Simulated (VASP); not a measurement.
OSZICAR of a VASP run on InAs (atoms displaced from the space group 216 structure):

OSZICAR:
```
       N       E                     dE             d eps       ncg     rms          rms(c)
DAV:   1     0.897031581626E+02    0.89703E+02   -0.66673E+03  6783   0.105E+03
DAV:   2    -0.209255266349E+01   -0.91796E+02   -0.89499E+02  7080   0.263E+02
DAV:   3    -0.780202667980E+01   -0.57095E+01   -0.56719E+01  8850   0.729E+01
DAV:   4    -0.791811303659E+01   -0.11609E+00   -0.11603E+00  7596   0.121E+01
DAV:   5    -0.792240386628E+01   -0.42908E-02   -0.42907E-02  9352   0.195E+00    0.454E+00
DAV:   6    -0.767131742239E+01    0.25109E+00   -0.44582E-01  9956   0.118E+01    0.249E+00
DAV:   7    -0.764812246930E+01    0.23195E-01   -0.14066E-01  9523   0.345E+00    0.695E-01
DAV:   8    -0.764898936076E+01   -0.86689E-03   -0.13504E-02  8070   0.166E+00    0.222E-01
DAV:   9    -0.764964057084E+01   -0.65121E-03   -0.13096E-03  8240   0.447E-01    0.130E-01
DAV:  10    -0.764976669672E+01   -0.12613E-03   -0.20164E-04  8866   0.189E-01    0.882E-02
DAV:  11    -0.764980382173E+01   -0.37125E-04   -0.15767E-04  7260   0.150E-01    0.752E-02
DAV:  12    -0.764980633903E+01   -0.25173E-05   -0.15092E-05  7030   0.351E-02    0.152E-02
DAV:  13    -0.764980655199E+01   -0.21296E-06   -0.24743E-06  8635   0.968E-03
   1 F= -.76498066E+01 E0= -.76496083E+01  d E =-.396432E-03
```

Which electronic solver shows in the log?

It is blocked Davidson (ALGO = Normal, or the opening steps of other solvers). The INCAR had ALGO = Normal.

Can the final energy be trusted as converged?

The calculation finished and met its thresholds. It stopped with EDIFF = 1E-6, NELM = 100 (PBE GGA, plane waves, VASP's PBE PAW potentials (set 64)).

The structure comes from a computed database's InAs entry; how it stands against other phases isn't given here. The cell was not relaxed at this level, atoms are displaced from their ideal sites.
